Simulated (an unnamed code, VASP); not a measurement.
# MoWSeS3 (an interface model): VASP beside the unnamed code

```
CELL_PARAMETERS angstrom
3.12363 0.00000 0.00000
-1.56182 2.70514 0.00000
0.00000 0.00000 24.54000
ATOMIC_POSITIONS crystal
S 0.66667 0.33333 0.31450
S 0.66667 0.33333 0.44243
S 0.00000 0.00000 0.55397
W 0.33333 0.66667 0.37859
Mo 0.33333 0.66667 0.61685
Se 0.00000 0.00000 0.68714
```

Alike in both runs: functional PBEsol; dispersion D3(BJ); k mesh 12 × 12 × 1; occupations gaussian, width 0.04 eV; no spin polarisation.

The unnamed code relaxed the structure, and its values are those at the end. VASP's run is a single point on that final structure, the one shown.

```csv
,VASP,unnamed code
version,VASP 6.6.1,unnamed code
potentials or method,"VASP PAW PBE potentials, release 64 (S, W_sv, Mo_sv, Se)","scalar-relativistic, plane waves, PAW"
plane-wave cutoff (eV),520,420
valence electrons in the cell,52,62
```

The unnamed code gave:

- gap on the k mesh at the Fermi level (eV): 0.84
- least direct gap on the mesh (eV): 1.80
- rms of the force components (eV/Å): 0.002

**Question.** Which values does VASP return?

**Answer.** gap on the k mesh at the Fermi level (eV): 0.85; least direct gap on the mesh (eV): 1.79; rms of the force components (eV/Å): 0.016.

The two sets of potentials don't hold the same shells in valence. The unnamed code warned: «structure_snapped_to_symmetry».

Caveats: the PAW data sets were made with another functional, which shifts forces and pressure a little (VASP); spin-orbit coupling is left out, which moves the levels of the heavy elements. Expect the measured gap to be larger: semilocal functionals such as PBEsol lack the derivative discontinuity.

Cost of the runs:

|  | VASP | unnamed code |
| --- | --- | --- |
| wall time | not given | 32 s |
| run on | 1 core | 2 threads |
| processor | Intel Xeon Platinum 8488C (Sapphire Rapids) | AMD EPYC 9R45 (Zen 5) |
| launch command | `mpirun -np 1 vasp_std > vasp.out` | `dft run input.yaml --threads 2 --pin off --max-ram 5120MiB --backend cpu --events-out ev --progress --plain --runs-dir out` |

Each run was timed once on a host shared with other jobs, which can slow it. The unnamed code's time covers its whole relaxation, of 6 steps. The unnamed code was a development build.
